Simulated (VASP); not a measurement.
# Si (a cell with a defect) in VASP: a series of runs, part 3 of 3

VASP 6.6.1. The steps go on from the part before.

## Step 5: Single point, PBE

The input, INCAR:

```
SYSTEM = Si
ALGO = Normal ; EDIFF = 1E-6
ENCUT = 520 ; GGA = PE
ISIF = 2 ; ISMEAR = -1
LASPH = .TRUE. ; LCHARG = .FALSE.
LREAL = Auto ; LWAVE = .FALSE.
NBANDS = 163 ; NELECT = 250.0
NELM = 60 ; PREC = Accurate
SIGMA = 0.02
```

The input, KPOINTS:

```
k-points
0
G
  1 1 1
  0 0 0
```

The input, POSCAR:

```
Si
1.0
   10.8600000000      0.0000000000      0.0000000000
    0.0000000000     10.8600000000      0.0000000000
    0.0000000000      0.0000000000     10.8600000000
Si
63
Direct
    0.5000000000      0.0000000000      0.0000000000
    0.6257648653      0.1265508861      0.1257648653
    0.7499677876      0.2500322124     -0.0000573631
    0.8734491139      0.3742351347      0.1257648653
    0.7515004498     -0.0020241265      0.2515004498
    0.8751367866      0.1248632134      0.3751367866
    0.0000000000      0.0000000000      0.0000000000
    0.1249070937      0.1249070937      0.1242998703
    0.2500322124      0.2500322124      0.0000573631
    0.3751638701      0.3751638701      0.1248361299
    0.5000000000      0.5000000000      0.0000000000
    0.6248361299      0.6248361299      0.1248361299
    0.7499677876      0.7499677876      0.0000573631
    0.8750929063      0.8750929063      0.1242998703
    0.2484995502      0.0020241265      0.2515004498
    0.3757001297      0.1249070937      0.3750929063
    0.4999426369      0.2500322124      0.2499677876
    0.6257648653      0.3742351347      0.3734491139
    0.7499677876      0.5000573631      0.2499677876
    0.8750929063      0.6242998703      0.3750929063
    0.5000000000      0.0000000000      0.5000000000
    0.6242998703      0.1249070937      0.6249070937
    0.7515004498      0.2484995502      0.5020241265
    0.8750929063      0.3757001297      0.6249070937
    0.7515004498      0.0020241265      0.7484995502
    0.8750929063      0.1249070937      0.8757001297
    0.0000000000      0.5000000000      0.0000000000
    0.1265508861      0.6257648653      0.1257648653
    0.2500322124      0.7499677876     -0.0000573631
    0.3742351347      0.8734491139      0.1257648653
    0.0020241265      0.2484995502      0.2515004498
    0.1249070937      0.3757001297      0.3750929063
    0.2500322124      0.4999426369      0.2499677876
    0.3742351347      0.6257648653      0.3734491139
    0.5000573631      0.7499677876      0.2499677876
    0.6242998703      0.8750929063      0.3750929063
    0.1248632134     -0.1248632134      0.3751367866
    0.1248632134      0.1248632134      0.6248632134
    0.2484995502      0.2484995502      0.4979758735
    0.3742351347      0.3742351347      0.6265508861
    0.5000000000      0.5000000000      0.5000000000
    0.6257648653      0.6257648653      0.6265508861
    0.7515004498      0.7515004498      0.4979758735
    0.8751367866      0.8751367866      0.6248632134
    0.2484995502     -0.0020241265      0.7484995502
    0.3742351347      0.1265508861      0.8742351347
    0.5000573631      0.2500322124      0.7500322124
    0.6248361299      0.3751638701      0.8751638701
    0.7499677876      0.4999426369      0.7500322124
    0.8734491139      0.6257648653      0.8742351347
   -0.0020241265      0.7515004498      0.2515004498
    0.0000000000      0.5000000000      0.5000000000
    0.1249070937      0.6242998703      0.6249070937
    0.2484995502      0.7515004498      0.5020241265
    0.3757001297      0.8750929063      0.6249070937
   -0.0020241265      0.2484995502      0.7484995502
    0.1265508861      0.3742351347      0.8742351347
    0.2500322124      0.5000573631      0.7500322124
    0.3751638701      0.6248361299      0.8751638701
    0.4999426369      0.7499677876      0.7500322124
    0.6257648653      0.8734491139      0.8742351347
    0.0020241265      0.7515004498      0.7484995502
    0.1249070937      0.8750929063      0.8757001297
```

The run is started by

```console
cat potpaw_PBE.64/Si/POTCAR > POTCAR
mpirun -np 1 vasp_gam > vasp.out
```

Wall time 3.1 min (1 thread of Intel Xeon 6975P-C (Granite Rapids), shared host); peak memory 1 GiB.

It converged, with:

* Free energy: -344.4707 eV
* Largest force: 0.020 eV/Å

Forces on the atoms (eV/Å):
```
Si   0.000  0.000  0.000
Si  -0.003 -0.005 -0.003
Si  -0.002  0.002 -0.003
Si   0.005  0.003 -0.003
Si   0.007  0.001  0.007
Si  -0.011  0.011 -0.011
Si   0.000  0.000  0.000
Si  -0.005 -0.005  0.004
Si   0.002  0.002  0.003
Si  -0.003 -0.003  0.003
Si   0.000  0.000  0.000
Si   0.003  0.003  0.003
Si  -0.002 -0.002  0.003
Si   0.005  0.005  0.004
Si  -0.007 -0.001  0.007
Si  -0.004 -0.005  0.005
Si  -0.003  0.002 -0.002
Si  -0.003  0.003  0.005
Si  -0.002  0.003 -0.002
Si   0.005  0.004  0.005
Si   0.000  0.000  0.000
Si   0.004 -0.005 -0.005
Si   0.007 -0.007 -0.001
Si   0.005 -0.004 -0.005
Si   0.007 -0.001 -0.007
Si   0.005 -0.005 -0.004
Si   0.000  0.000  0.000
Si  -0.005 -0.003 -0.003
Si   0.002 -0.002 -0.003
Si   0.003  0.005 -0.003
Si  -0.001 -0.007  0.007
Si  -0.005 -0.004  0.005
Si   0.002 -0.003 -0.002
Si   0.003 -0.003  0.005
Si   0.003 -0.002 -0.002
Si   0.004  0.005  0.005
Si   0.011 -0.011 -0.011
Si   0.011  0.011  0.011
Si  -0.007 -0.007  0.001
Si   0.003  0.003 -0.005
Si   0.000  0.000  0.000
Si  -0.003 -0.003 -0.005
Si   0.007  0.007  0.001
Si  -0.011 -0.011  0.011
Si  -0.007  0.001 -0.007
Si   0.003 -0.005  0.003
Si   0.003  0.002  0.002
Si   0.003 -0.003 -0.003
Si  -0.002 -0.003  0.002
Si   0.005 -0.003  0.003
Si   0.001  0.007  0.007
Si   0.000  0.000  0.000
Si  -0.005  0.004 -0.005
Si  -0.007  0.007 -0.001
Si  -0.004  0.005 -0.005
Si   0.001 -0.007 -0.007
Si  -0.005  0.003  0.003
Si   0.002  0.003  0.002
Si  -0.003  0.003 -0.003
Si  -0.003 -0.002  0.002
Si  -0.003  0.005  0.003
Si  -0.001  0.007 -0.007
Si  -0.005  0.005 -0.004
```

Levels at points of the mesh, in eV from the Fermi level:
| k point | band 122 | band 123 | band 124 | band 125 | band 126 | band 127 | band 128 | band 129 |
| --- | --- | --- | --- | --- | --- | --- | --- | --- |
| (0.00, 0.00, 0.00) | -1.33 | -0.45 | -0.45 | -0.45 | 0.45 | 0.45 | 0.45 | 0.66 |

Caveat: the k points lie up to 0.58 Å⁻¹ apart; the cell carries a net charge on a neutralising background, which shifts energy and pressure; the cell is charged against a uniform background, so pressure and absolute levels hang on convention.

## Step 6: Single point, PBE

The input, INCAR:

```
PREC     = Accurate       # precision mode
ENCUT    = 520            # plane-wave cutoff, eV
EDIFF    = 1E-7           # SCF threshold, eV
ISMEAR   = -1             # smearing method
SIGMA    = 0.02           # smearing width, eV
LREAL    = Auto         
LASPH    = T              # aspherical terms in the spheres
NELM     = 60             # most SCF steps
ALGO     = Normal         # electronic algorithm
ISIF     = 2              # what is computed and relaxed
LWAVE    = F              # write WAVECAR
LCHARG   = F              # write CHGCAR
GGA      = PE             # functional
NELECT   = 250.0        
NBANDS   = 163            # bands
```

The input, KPOINTS:

```
Automatic mesh
0
Gamma
  1 1 1
```

The input, POSCAR:

```
Si
1.0
   10.8600000000      0.0000000000      0.0000000000
    0.0000000000     10.8600000000      0.0000000000
    0.0000000000      0.0000000000     10.8600000000
Si
63
Direct
    0.4993918969      0.0014514733      0.0004886740
    0.6251330571      0.1249519337      0.1248085635
    0.7499342541      0.2501247698     -0.0003186924
    0.8751178637      0.3749337937      0.1247845304
    0.7495108656     -0.0001891344      0.2498733886
    0.8767054328      0.1234243094      0.3727451197
    0.0002099448     -0.0001830571     -0.0009680479
    0.1230813996      0.1234609576      0.1261846225
    0.2515955801      0.2492562615      0.0004764273
    0.3751335175      0.3749776243      0.1247577348
    0.5002549724      0.4998084715     -0.0003420810
    0.6250728361      0.6249429098      0.1248174033
    0.7508321363      0.7484665746      0.0005551565
    0.8766821363      0.8769162063      0.1262614180
    0.2503309392      0.0001707182      0.2494782689
    0.3736240331      0.1234330571      0.3767781768
    0.4993953039      0.2492496317      0.2482981584
    0.6251514733      0.3749488950      0.3747833333
    0.7509158379      0.5007246777      0.2483266114
    0.8766715470      0.6265272560      0.3768385820
    0.5008011971     -0.0002570902      0.4995697053
    0.6250740331      0.1248973297      0.6247120626
    0.7508835175      0.2491651934      0.5012315838
    0.8751627993      0.3749652855      0.6246719153
    0.7508465009      0.0014461326      0.7490344383
    0.8750477901      0.1250033149      0.8748234807
   -0.0013846225      0.5007074586      0.0005204420
    0.1270990792      0.6264656538      0.1263394107
    0.2498906998      0.7500837017     -0.0009000921
    0.3736301105      0.8729160221      0.1261958564
    0.0002725599      0.2506405157      0.2498757827
    0.1251478821      0.3749256906      0.3747465009
    0.2500107735      0.4992684162      0.2499035912
    0.3736174954      0.6264754144      0.3727634438
    0.5007824125      0.7501245856      0.2499166667
    0.6251865562      0.8749294659      0.3747407919
    0.0001856354     -0.0001951197      0.4996061694
    0.1270919890      0.1232919890      0.6232023020
    0.2499092081      0.2505190608      0.4996285451
    0.3750783610      0.3748035912      0.6247284530
    0.4993510129      0.5006224678      0.5012800184
    0.6251334254      0.6248879374      0.6247764273
    0.7494381215      0.7500729282      0.4996821363
    0.8766538674      0.8729685083      0.6231945672
    0.2500022099     -0.0002431860      0.7504455801
    0.3750930939      0.1249485267      0.8747538674
    0.5002352670      0.2500278085      0.7498685083
    0.6250802026      0.3749415285      0.8747393186
    0.7500340700      0.4997714549      0.7498907919
    0.8750994475      0.6249765193      0.8747691529
    0.0001510129      0.7500373849      0.2498403315
    0.0002927256      0.4992730203      0.4995727440
    0.1230742173      0.6263702578      0.6233108656
    0.2502437385      0.7497542357      0.4999728361
    0.3736581952      0.8769154696      0.6232587477
   -0.0013967772      0.2491586556      0.7489682320
    0.1250618785      0.3749293738      0.8747502762
    0.2516417127      0.5005944751      0.7490667587
    0.3750709945      0.6249090239      0.8748762431
    0.4993778085      0.7483877532      0.7491013812
    0.6251203499      0.8749325046      0.8747820442
    0.0002196133      0.7500903315      0.7504250460
    0.1250744936      0.8749434622      0.8747226519
```

Potentials or basis: VASP PAW PBE potentials, release 64 (Si).

The run is started by

```console
cat potpaw_PBE.64/Si/POTCAR > POTCAR
mpirun -np 1 vasp_gam > vasp.out
```

Run time: 3.5 min. Hardware: 1 thread of Intel Xeon 6975P-C (Granite Rapids), shared host; peak memory 1 GiB.

The run converged. Its results:

| Item | Value |
| --- | --- |
| Free energy | -344.4720 eV |
| Largest force | 0.013 eV/Å |

Forces in eV/Å, atoms in the order of the input:
```
Si   0.002  0.001  0.000
Si   0.003 -0.002  0.001
Si  -0.002  0.002 -0.007
Si  -0.001  0.000  0.002
Si  -0.005 -0.001 -0.001
Si  -0.001 -0.002 -0.004
Si   0.002 -0.001 -0.001
Si  -0.003 -0.001  0.002
Si  -0.001  0.000 -0.001
Si  -0.004  0.002  0.004
Si   0.004 -0.001 -0.005
Si  -0.001  0.001  0.002
Si  -0.001 -0.002 -0.003
Si   0.000  0.007  0.002
Si   0.003  0.004 -0.005
Si  -0.001 -0.001  0.001
Si   0.001 -0.001  0.001
Si   0.000  0.002  0.001
Si  -0.003  0.000  0.001
Si   0.001  0.001 -0.004
Si   0.003  0.001  0.001
Si  -0.002  0.001  0.004
Si  -0.002  0.001  0.000
Si  -0.003  0.002  0.007
Si   0.000 -0.004 -0.001
Si   0.002 -0.003  0.000
Si   0.000 -0.001 -0.001
Si   0.002  0.003  0.003
Si   0.001 -0.001 -0.003
Si  -0.003 -0.003  0.003
Si   0.002  0.001 -0.001
Si   0.000  0.001  0.001
Si   0.000 -0.002 -0.001
Si  -0.001 -0.003 -0.002
Si   0.004 -0.002 -0.002
Si  -0.002  0.002  0.001
Si  -0.004  0.005  0.005
Si   0.001  0.000  0.002
Si   0.002  0.006 -0.002
Si  -0.002  0.003  0.004
Si   0.002  0.002 -0.003
Si   0.002  0.003  0.004
Si  -0.006 -0.001 -0.001
Si  -0.002 -0.001  0.003
Si   0.001  0.001  0.002
Si  -0.002 -0.001 -0.003
Si   0.007  0.000 -0.002
Si   0.002  0.000  0.001
Si  -0.001 -0.005 -0.003
Si  -0.001  0.000 -0.003
Si  -0.001 -0.009 -0.010
Si   0.000 -0.004  0.001
Si   0.003  0.002  0.001
Si   0.006 -0.009  0.003
Si  -0.001  0.003  0.002
Si   0.003  0.001  0.002
Si   0.000  0.000  0.001
Si  -0.003  0.001 -0.002
Si  -0.002  0.003 -0.001
Si   0.001  0.001 -0.002
Si   0.000  0.002  0.000
Si   0.000 -0.002  0.003
Si   0.001  0.000  0.004
```

Levels at points of the mesh, in eV from the Fermi level:
```tsv
k point	band 121	band 122	band 123	band 124	band 125	band 126	band 127	band 128	band 129	band 130
(0.00, 0.00, 0.00)	-1.33	-1.33	-0.45	-0.45	-0.45	0.45	0.45	0.45	0.66	0.66
```

Caveat: the k points lie up to 0.58 Å⁻¹ apart; the cell carries a net charge on a neutralising background, which shifts energy and pressure; the cell is charged against a uniform background, so pressure and absolute levels hang on convention.
